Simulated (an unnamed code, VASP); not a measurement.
# Cross-check of HfTe2 between VASP and the unnamed code, part 2 of 2

One calculation is typed for both programs; each brings its own data sets. How far apart do they land? The cell is taken from a series of runs on this material, whose earlier steps may have relaxed, scaled, displaced or heated it; both programs get it as it stands.

VASP 6.6.1 and the unnamed code.

So far: The structure; the unnamed code: zone-centre phonons, LDA.

### Step 3. VASP: zone-centre phonons, LDA

Level of this step: LDA; plane waves and PAW (Hf_pv, Te) (VASP).

The same cell, functional (in two slightly different forms), mesh and smearing now go to VASP, with its own data sets.

Lines of VASP's logs that name or quote its potential files are left out.

INCAR

```
SYSTEM = HfTe2
PREC = Accurate
ENCUT = 500
EDIFF = 1E-08
NELM = 120
ISMEAR = 0
SIGMA = 0.02
LREAL = .FALSE.
ALGO = Normal
GGA = PW92
NBANDS = 17
LASPH = .TRUE.
LORBIT = 11
LWAVE = .FALSE.
LCHARG = .FALSE.
ISIF = 2
IBRION = 8
GGA_COMPAT = .FALSE.
NELMDL = -8
KPAR = 2
```

POSCAR

```
HfTe2
1.0
    3.6878632644      0.0000000000      0.0000000000
   -1.8439316322      3.2925600749      0.0000000000
    0.0000000000      0.0000000000     31.0000000000
Hf Te
1 2
Direct
    0.3400582884      0.6801165769      0.3225806452
    0.6633041890      0.3266083782      0.3823704707
    0.6633041890      0.3266083782      0.2627908197
```

KPOINTS

```
Automatic mesh
0
Gamma
12 12 1
0 0 0
```

The projector-augmented-wave data sets are Hf_pv and Te (LDA family, release 64).

On the command line:

```bash
mpirun -np 2 vasp_std
```

Numbers of over 12 decimals in the logs are rounded to 6 here.

The log of the run:

```text
[banner, memory and clock lines left out]
running    2 mpi-ranks, on    1 nodes
 distrk:  each k-point on    1 cores,    2 groups
 distr:  one band on    1 cores,    1 groups

 POSCAR found type information on POSCAR HfTe
 POSCAR found :  2 types and       3 ions
|                                                                             |
|               ----> ADVICE to this user running VASP <----                  |
|                                                                             |
|     You enforced a specific xc type in the INCAR file but a different       |
|     [... a line on the potential file left out ...]
|     I HOPE YOU KNOW WHAT YOU ARE DOING!                                     |
|                                                                             |

 LDA part: xc-table for (Slater(with rela. corr.)+PW92), standard interpolation
 POSCAR, INCAR and KPOINTS ok, starting setup
 FFT: planning ... GRIDC
 FFT: planning ... GRID_SOFT
 FFT: planning ... GRID
 WAVECAR not read
 entering main loop
       N       E                     dE             d eps       ncg     rms          rms(c)
DAV:   1     0.955614086949E+02    0.95561E+02   -0.85979E+03  1830   0.867E+02
DAV:   2    -0.112478825822E+02   -0.10681E+03   -0.10425E+03  1986   0.152E+02
DAV:   3    -0.207274785860E+02   -0.94796E+01   -0.94116E+01  2193   0.446E+01
DAV:   4    -0.209748004668E+02   -0.24732E+00   -0.24709E+00  2423   0.790E+00
DAV:   5    -0.209778619063E+02   -0.30614E-02   -0.30605E-02  2337   0.917E-01
DAV:   6    -0.209779480254E+02   -0.86119E-04   -0.86116E-04  2392   0.110E-01
DAV:   7    -0.209779495292E+02   -0.15039E-05   -0.15036E-05  2338   0.160E-02
DAV:   8    -0.209779495711E+02   -0.41843E-07   -0.42258E-07  2433   0.210E-03    0.453E+01
DAV:   9    -0.202456497830E+02    0.73230E+00   -0.26941E+00  1676   0.679E+00    0.319E+01
DAV:  10    -0.202762602345E+02   -0.30610E-01   -0.22640E+00  1827   0.683E+00    0.123E+01
DAV:  11    -0.201009640562E+02    0.17530E+00   -0.83946E-01  1810   0.370E+00    0.920E-01
DAV:  12    -0.201016402654E+02   -0.67621E-03   -0.42343E-02  1869   0.969E-01    0.138E+00
DAV:  13    -0.201008638739E+02    0.77639E-03   -0.44385E-03  1799   0.342E-01    0.452E-01
DAV:  14    -0.201009832323E+02   -0.11936E-03   -0.34304E-04  1926   0.105E-01    0.492E-01
[...]
DAV:  24    -0.201019523535E+02   -0.55437E-05   -0.16989E-07  1858   0.123E-03    0.830E-04
DAV:  25    -0.201019538541E+02   -0.15007E-05   -0.31834E-08  1710   0.539E-04    0.221E-04
DAV:  26    -0.201019566224E+02   -0.27682E-05   -0.62312E-08  1581   0.516E-04    0.371E-04
DAV:  27    -0.201019573634E+02   -0.74101E-06   -0.91071E-09  1573   0.232E-04    0.106E-04
DAV:  28    -0.201019578130E+02   -0.44968E-06   -0.30251E-09  1538   0.137E-04    0.136E-04
DAV:  29    -0.201019579003E+02   -0.87278E-07    0.29638E-10  1614   0.507E-05    0.342E-05
DAV:  30    -0.201019579977E+02   -0.97393E-07   -0.30433E-10  1427   0.728E-05    0.388E-05
DAV:  31    -0.201019580068E+02   -0.90761E-08    0.59227E-10  1299   0.222E-05
   1 F= -.20101958E+02 E0= -.20101762E+02  d E =-.391395E-03
 Linear response reoptimize wavefunctions to high precision
DAV:   1    -0.201019580116E+02   -0.48417E-08    0.62096E-10  1384   0.150E-05
DAV:   2    -0.201019580116E+02    0.41837E-10    0.64108E-10   921   0.540E-06
 Linear response DOF=           6
 Linear response progress:
  Degree of freedom:   1/  6
       N       E                     dE             d eps       ncg     rms          rms(c)
RMM:   1    -0.209135358015E+00   -0.20914E+00    0.48806E+00  2725   0.128E+01
RMM:   2    -0.217999108898E+00   -0.88638E-02   -0.39373E-02  3837   0.122E+00    0.589E-01
RMM:   3    -0.217952357492E+00    0.46751E-04   -0.38522E-03  5292   0.215E-01    0.269E-01
RMM:   4    -0.217554890198E+00    0.39747E-03   -0.31556E-04  5435   0.647E-02    0.174E-01
RMM:   5    -0.217337170287E+00    0.21772E-03   -0.35341E-05  5413   0.339E-02    0.166E-02
RMM:   6    -0.217317738626E+00    0.19432E-04   -0.79216E-06  5673   0.101E-02    0.435E-03
RMM:   7    -0.217312513146E+00    0.52255E-05    0.20070E-05  5582   0.348E-03    0.254E-03
RMM:   8    -0.217312746345E+00   -0.23320E-06    0.89061E-06  5992   0.123E-03    0.181E-03
RMM:   9    -0.217312005129E+00    0.74122E-06    0.68396E-06  5816   0.543E-04    0.286E-04
RMM:  10    -0.217311764075E+00    0.24105E-06    0.34526E-06  6085   0.259E-04    0.119E-04
RMM:  11    -0.217311711805E+00    0.52270E-07    0.19132E-06  5819   0.140E-04    0.445E-05
RMM:  12    -0.217311572116E+00    0.13969E-06    0.14376E-06  6100   0.818E-05    0.284E-05
RMM:  13    -0.217311569171E+00    0.29449E-08    0.48735E-07  6028   0.502E-05    0.164E-05
RMM:  14    -0.217311492150E+00    0.77021E-07    0.70508E-07  6019   0.321E-05    0.678E-06
RMM:  15    -0.217311533154E+00   -0.41003E-07    0.14052E-07  5311   0.203E-05    0.783E-06
RMM:  16    -0.217311535004E+00   -0.18504E-08    0.95420E-08  3670   0.134E-05    0.550E-06
 first order change of Fermi-energy  -0.71977E-03
 force on displaced ion       1 direction 1 :  -4.287   0.006   0.000
 Linear response progress:
  Degree of freedom:   2/  6
       N       E                     dE             d eps       ncg     rms          rms(c)
RMM:   1    -0.210253484533E+00   -0.21025E+00    0.48814E+00  1585   0.129E+01
[...]
RMM:   2    -0.267096806926E+00   -0.94454E-02   -0.46461E-02  2215   0.127E+00    0.624E-01
RMM:   3    -0.266399559469E+00    0.69725E-03   -0.30958E-03  3062   0.261E-01    0.229E-01
RMM:   4    -0.266078922176E+00    0.32064E-03   -0.30343E-04  3164   0.829E-02    0.177E-01
RMM:   5    -0.265817146410E+00    0.26178E-03   -0.10251E-04  3129   0.454E-02    0.691E-02
RMM:   6    -0.265728087325E+00    0.89059E-04   -0.39556E-05  2830   0.242E-02    0.660E-03
RMM:   7    -0.265732792855E+00   -0.47055E-05    0.22565E-05  3288   0.861E-03    0.840E-03
RMM:   8    -0.265744121947E+00   -0.11329E-04    0.15775E-05  3169   0.477E-03    0.457E-03
RMM:   9    -0.265745523077E+00   -0.14011E-05    0.17684E-05  3248   0.253E-03    0.255E-03
RMM:  10    -0.265743904274E+00    0.16188E-05    0.97401E-06  3000   0.165E-03    0.427E-04
RMM:  11    -0.265743622028E+00    0.28225E-06    0.72270E-06  3120   0.959E-04    0.633E-04
RMM:  12    -0.265742905146E+00    0.71688E-06    0.38918E-06  2814   0.747E-04    0.155E-04
RMM:  13    -0.265742602689E+00    0.30246E-06    0.31054E-06  3176   0.487E-04    0.144E-04
RMM:  14    -0.265742907946E+00   -0.30526E-06    0.18982E-06  3015   0.321E-04    0.457E-05
RMM:  15    -0.265742904269E+00    0.36771E-08    0.93521E-07  3093   0.212E-04    0.732E-05
RMM:  16    -0.265742808742E+00    0.95527E-07    0.69814E-07  3231   0.120E-04    0.702E-05
RMM:  17    -0.265742755896E+00    0.52846E-07    0.53937E-07  3060   0.132E-04    0.646E-05
RMM:  18    -0.265742757328E+00   -0.14326E-08    0.17010E-07  3271   0.506E-05    0.164E-05
RMM:  19    -0.265742722409E+00    0.34919E-07    0.17659E-07  3058   0.428E-05    0.172E-05
RMM:  20    -0.265742721097E+00    0.13118E-08    0.13254E-07  3048   0.255E-05    0.920E-06
RMM:  21    -0.265742712240E+00    0.88570E-08    0.80508E-08  2983   0.178E-05    0.109E-05
 first order change of Fermi-energy   0.19659E-03
 force on displaced ion       1 direction 3 :  -0.000  -0.001 -12.198
 Linear response progress:
  Degree of freedom:   4/  6
       N       E                     dE             d eps       ncg     rms          rms(c)
RMM:   1    -0.417683148350E-01   -0.41768E-01    0.36148E-02  6155   0.100E+00
RMM:   2    -0.426810191363E-01   -0.91270E-03   -0.17103E-03  4584   0.226E-01    0.250E-01
RMM:   3    -0.427705447246E-01   -0.89526E-04   -0.24332E-04  4364   0.817E-02    0.152E-01
RMM:   4    -0.429819501798E-01   -0.21141E-03   -0.11027E-04  4291   0.518E-02    0.818E-03
RMM:   5    -0.429628134357E-01    0.19137E-04   -0.51118E-06  4592   0.139E-02    0.514E-03
RMM:   6    -0.429514788440E-01    0.11335E-04    0.21804E-07  4602   0.492E-03    0.284E-03
RMM:   7    -0.429487021281E-01    0.27767E-05    0.42286E-08  4869   0.146E-03    0.142E-03
RMM:   8    -0.429485900634E-01    0.11206E-06    0.76074E-08  4986   0.412E-04    0.549E-04
RMM:   9    -0.429489158385E-01   -0.32578E-06   -0.14191E-08  4869   0.141E-04    0.160E-04
RMM:  10    -0.429489534662E-01   -0.37628E-07    0.15305E-11  5007   0.467E-05    0.283E-05
RMM:  11    -0.429489349578E-01    0.18508E-07    0.85408E-09  4888   0.140E-05    0.144E-05
RMM:  12    -0.429489100441E-01    0.24914E-07   -0.21053E-09  4492   0.852E-06    0.227E-06
RMM:  13    -0.429489112357E-01   -0.11916E-08    0.36131E-09  4626   0.344E-06    0.171E-06
 first order change of Fermi-energy   0.33154E-03
 force on displaced ion       2 direction 1 :  -1.870   0.018  -0.001
 Linear response progress:
  Degree of freedom:   5/  6
       N       E                     dE             d eps       ncg     rms          rms(c)
RMM:   1    -0.428289705928E-01   -0.42829E-01    0.39297E-02  3548   0.103E+00
RMM:   2    -0.435383804234E-01   -0.70941E-03   -0.20450E-03  2667   0.241E-01    0.277E-01
RMM:   3    -0.436093147930E-01   -0.70934E-04   -0.27654E-04  2514   0.899E-02    0.172E-01
RMM:   4    -0.437970216101E-01   -0.18771E-03   -0.10565E-04  2485   0.546E-02    0.143E-02
RMM:   5    -0.437897105464E-01    0.73111E-05   -0.89826E-06  2727   0.165E-02    0.744E-03
RMM:   6    -0.437770162753E-01    0.12694E-04   -0.15118E-06  2542   0.627E-03    0.518E-03
RMM:   7    -0.437719896336E-01    0.50266E-05   -0.20931E-07  2845   0.236E-03    0.345E-03
RMM:   8    -0.437722628602E-01   -0.27323E-06   -0.89411E-08  2785   0.924E-04    0.111E-03
RMM:   9    -0.437713408014E-01    0.92206E-06   -0.17738E-09  2768   0.321E-04    0.327E-04
RMM:  10    -0.437716280914E-01   -0.28729E-06   -0.41091E-09  2635   0.131E-04    0.148E-04
RMM:  11    -0.437716329826E-01   -0.48912E-08    0.70423E-10  2764   0.506E-05    0.471E-05
 first order change of Fermi-energy  -0.10832E+01
 force on displaced ion       2 direction 2 :  -0.000  -3.159  -0.432
 Linear response progress:
  Degree of freedom:   6/  6
       N       E                     dE             d eps       ncg     rms          rms(c)
RMM:   1    -0.831128140160E-01   -0.83113E-01    0.64708E-02  3517   0.111E+00
RMM:   2    -0.829709212574E-01    0.14189E-03   -0.27166E-03  2780   0.263E-01    0.462E-01
RMM:   3    -0.828085494460E-01    0.16237E-03   -0.44020E-04  2450   0.102E-01    0.254E-01
RMM:   4    -0.828290807319E-01   -0.20531E-04   -0.17301E-04  2494   0.572E-02    0.825E-02
RMM:   5    -0.828098631940E-01    0.19218E-04   -0.37095E-05  2471   0.274E-02    0.143E-02
RMM:   6    -0.827990804266E-01    0.10783E-04   -0.20455E-06  2649   0.851E-03    0.797E-03
RMM:   7    -0.827926616991E-01    0.64187E-05   -0.52686E-07  2710   0.388E-03    0.270E-03
RMM:   8    -0.827953708147E-01   -0.27091E-05   -0.12920E-07  2553   0.163E-03    0.207E-03
RMM:   9    -0.827962127639E-01   -0.84195E-06   -0.24539E-08  2731   0.633E-04    0.110E-03
RMM:  10    -0.827968081938E-01   -0.59543E-06   -0.36755E-08  2575   0.565E-04    0.371E-04
RMM:  11    -0.827973088987E-01   -0.50070E-06   -0.87288E-09  2654   0.186E-04    0.148E-04
RMM:  12    -0.827981438841E-01   -0.83499E-06   -0.26805E-08  2722   0.341E-04    0.306E-04
RMM:  13    -0.827985435257E-01   -0.39964E-06   -0.13323E-08  2835   0.241E-04    0.105E-04
RMM:  14    -0.827986760143E-01   -0.13249E-06   -0.22653E-09  2728   0.109E-04    0.585E-05
RMM:  15    -0.827987383104E-01   -0.62296E-07   -0.72570E-09  2815   0.113E-04    0.483E-05
RMM:  16    -0.827987737202E-01   -0.35410E-07    0.38546E-09  2807   0.553E-05    0.385E-05
RMM:  17    -0.827987777908E-01   -0.40707E-08    0.65038E-10  2830   0.369E-05    0.742E-06
 first order change of Fermi-energy   0.10757E+01
 force on displaced ion       2 direction 3 :   0.000  -0.395  -8.899
 Linear response finished
```

Parts of OUTCAR (step 3):

```text
ion  position               nearest neighbor table
   1  0.340  0.680  0.323-   3 2.82   2 2.82   3 2.86   2 2.86   3 2.86   2 2.86
   2  0.663  0.327  0.382-   1 2.82   1 2.86   1 2.86
   3  0.663  0.327  0.263-   1 2.82   1 2.86   1 2.86

  LATTYP: Found a base centered orthorhombic cell.
 ALAT       =     3.6878632644
 B/A-ratio  =     1.7856193892
 C/A-ratio  =     8.4059515707

 Subroutine GETGRP returns: Found  4 space group operations
 (whereof  2 operations were pure point group operations)

The static configuration has the point symmetry C_1h.
 The point group associated with its full space group is C_2v.

 Found     43 irreducible k-points:

   k-points           NKPTS =     43   k-points in BZ     NKDIM =     43   number of bands    NBANDS=     17

   dimension x,y,z NGX =    28 NGY =   28 NGZ =  240
   dimension x,y,z NGXF=    56 NGYF=   56 NGZF=  480

   ENCUT  =  500.0 eV  36.75 Ry    6.06 a.u.   6.72  6.88 56.52*2*pi/ulx,y,z

   NELECT =      22.0000    total number of electrons

 k-points in reciprocal lattice and weights: Automatic mesh
   0.00000000  0.00000000  0.00000000       0.007
   0.08333333  0.00000000  0.00000000       0.028
   0.16666667 -0.00000000  0.00000000       0.028
   0.25000000 -0.00000000  0.00000000       0.028
   0.33333333  0.00000000  0.00000000       0.028
   0.41666667  0.00000000  0.00000000       0.028
   0.50000000 -0.00000000  0.00000000       0.014
   0.00000000  0.08333333  0.00000000       0.014
   0.08333333  0.08333333  0.00000000       0.028
[...]
0.16666667  0.41666667  0.00000000       0.014
   0.00000000  0.50000000  0.00000000       0.007

 average (electrostatic) potential at core
       1 -45.7056       2 -97.2686       3 -97.2686

  Total        0.6567510      0.5008570      0.0589688      0.0000000      0.0000000      0.0000000
  in kB        2.7953816      2.1318376      0.2509938      0.0000000      0.0000000      0.0000000
  external PRESSURE =       1.7260710 kB  Pullay stress =       0.0000000 kB

  energy-cutoff  :      500.00
  volume of cell :      376.42
      direct lattice vectors                 reciprocal lattice vectors
     3.687863264  0.000000000  0.000000000     0.271159728  0.151857518  0.000000000
    -1.843931632  3.292560075  0.000000000     0.000000000  0.303715035  0.000000000
     0.000000000  0.000000000 31.000000000     0.000000000  0.000000000  0.032258065

 POSITION                                       TOTAL-FORCE (eV/Angst)
 -----------------------------------------------------------------------------------
     -0.00000      2.23932     10.00000        -0.000000      0.001724      0.000000
      1.84393      1.07538     11.85348         0.000000     -0.000862      0.017691
      1.84393      1.07538      8.14652         0.000000     -0.000862     -0.017691
 -----------------------------------------------------------------------------------
    total drift:                                0.000000      0.000110     -0.000007

 Eigenvectors and eigenvalues of the dynamical matrix
 ----------------------------------------------------

   1 f  =    5.329683 THz    33.487384 2PiTHz  177.779078 cm-1    22.041786 meV
             X         Y         Z           dx          dy          dz
     -0.000000  2.239325 10.000000     0.000000    0.000000   -0.766724
      1.843932  1.075378 11.853485    -0.000000    0.023492    0.453338
      1.843932  1.075378  8.146515    -0.000000   -0.023492    0.453338

   2 f  =    4.784857 THz    30.064145 2PiTHz  159.605659 cm-1    19.788571 meV
             X         Y         Z           dx          dy          dz
     -0.000000  2.239325 10.000000     0.000000   -0.211837   -0.000000
      1.843932  1.075378 11.853485    -0.000000    0.125605    0.679548
      1.843932  1.075378  8.146515    -0.000000    0.125605   -0.679548

   3 f  =    4.069293 THz    25.568125 2PiTHz  135.737020 cm-1    16.829238 meV
             X         Y         Z           dx          dy          dz
     -0.000000  2.239325 10.000000     0.000000   -0.737057    0.000000
      1.843932  1.075378 11.853485    -0.000000    0.436073   -0.195484
      1.843932  1.075378  8.146515    -0.000000    0.436073    0.195484

   4 f  =    3.156861 THz    19.835141 2PiTHz  105.301538 cm-1    13.055721 meV
             X         Y         Z           dx          dy          dz
     -0.000000  2.239325 10.000000     0.767521    0.000000    0.000000
      1.843932  1.075378 11.853485    -0.453273   -0.000000   -0.000000
      1.843932  1.075378  8.146515    -0.453273    0.000000   -0.000000

   5 f  =    2.248440 THz    14.127368 2PiTHz   74.999899 cm-1     9.298798 meV
             X         Y         Z           dx          dy          dz
     -0.000000  2.239325 10.000000    -0.000000    0.000000   -0.025491
      1.843932  1.075378 11.853485     0.000000   -0.706716    0.015066
      1.843932  1.075378  8.146515    -0.000000    0.706716    0.015066

   6 f  =    1.751793 THz    11.006838 2PiTHz   58.433516 cm-1     7.244829 meV
             X         Y         Z           dx          dy          dz
     -0.000000  2.239325 10.000000    -0.000000    0.000000    0.000000
      1.843932  1.075378 11.853485     0.707107    0.000000   -0.000000
      1.843932  1.075378  8.146515    -0.707107    0.000000    0.000000

   7 f/i=    0.000417 THz     0.002620 2PiTHz    0.013909 cm-1     0.001724 meV
             X         Y         Z           dx          dy          dz
     -0.000000  2.239325 10.000000     0.000000   -0.000000   -0.641470
      1.843932  1.075378 11.853485     0.000000    0.000004   -0.542455
      1.843932  1.075378  8.146515     0.000000   -0.000004   -0.542455

   8 f/i=    0.001955 THz     0.012286 2PiTHz    0.065223 cm-1     0.008087 meV
             X         Y         Z           dx          dy          dz
     -0.000000  2.239325 10.000000     0.000000   -0.641772    0.000000
      1.843932  1.075378 11.853485     0.000000   -0.542277    0.000202
      1.843932  1.075378  8.146515     0.000000   -0.542277   -0.000202

   9 f/i=    0.002083 THz     0.013086 2PiTHz    0.069472 cm-1     0.008613 meV
             X         Y         Z           dx          dy          dz
     -0.000000  2.239325 10.000000     0.641024    0.000000    0.000000
      1.843932  1.075378 11.853485     0.542719    0.000000    0.000000
      1.843932  1.075378  8.146515     0.542719    0.000000    0.000000

 ELASTIC MODULI CONTR FROM IONIC RELAXATION (kBar)
 Direction    XX          YY          ZZ          XY          YZ          ZX
 --------------------------------------------------------------------------------
 XX         -77.1534    -35.5675   -121.0857     -0.0000     -0.0000     -0.0000
 YY         -35.5675    -52.6751   -129.9208     -0.0000      0.0000      0.0000
 ZZ        -121.0857   -129.9208   -341.3873     -0.0000     -0.0000      0.0000
 XY          -0.0000     -0.0000     -0.0000    -69.7737     -0.0000     -0.0000
 YZ          -0.0000      0.0000     -0.0000     -0.0000    -73.1506     -0.0000
 ZX          -0.0000      0.0000      0.0000     -0.0000     -0.0000    -41.8226
 --------------------------------------------------------------------------------
```

### Step 4. Comparison

Known differences besides the potentials themselves: the unnamed code cuts the interaction across the vacuum, VASP repeats the sheet without a dipole correction; the data sets hold 58 valence electrons in the unnamed code (on its PAW soft_1 files) and 22 in VASP; the cutoff is 420 eV in the unnamed code and 500 eV in VASP; VASP's log shows a relativistic correction to its local exchange, the unnamed code's none. Total energies have different zeros and are not compared.

Both answers:

```
             quantity  unnamed  VASP  difference
optical mode 1 (cm⁻¹)    58.8   58.4     +0.58 %
optical mode 2 (cm⁻¹)    75.1   75.0     +0.12 %
optical mode 3 (cm⁻¹)   104.6  105.3     -0.66 %
optical mode 4 (cm⁻¹)   135.3  135.7     -0.35 %
optical mode 5 (cm⁻¹)   158.7  159.6     -0.57 %
optical mode 6 (cm⁻¹)   178.2  177.8     +0.25 %
```

Modes are paired by rising frequency, not by their patterns, so a pair may set unlike modes beside each other; they are those without the splitting of longitudinal modes. Where the cell holds vacuum, a pressure given here is an average over it and none of the material.

### Step 5. Results

```json
{
 "r.m.s. difference of the optical zone-centre modes, each program's sorted by frequency (zone-centre phonons, LDA)": "0.56 cm⁻¹",
 "difference in optical mode 3 (zone-centre phonons, LDA)": "-0.7 %"
}
```

In words: The r.m.s. difference of the optical zone-centre modes, each program's sorted by frequency is 0.56 cm⁻¹ (zone-centre phonons, LDA). The data sets hold unlike numbers of valence electrons (58 in the unnamed code and 22 in VASP), so part of the differences may come from the potentials. Among the rows given in per cent, the largest difference of the zone-centre phonons, LDA pair is in optical mode 3, -0.7 %. How closely two codes agree says nothing of how well the functional describes the real material.

[Lines on the potential files, build, host, timing and source positions are cut from VASP's logs without a mark.]

[Logs are printed without paths, hosts, clocks, repeated set-up lines and the standing remarks that a program may print on its own settings, such as how far it seeks lower states.]

[Hosts, paths, dates, database ids (printed as entryN), source tags and the programs' standing remarks are cut or masked in the printed files.]

[VASP runs that did not converge can be left out without a line of their own.]
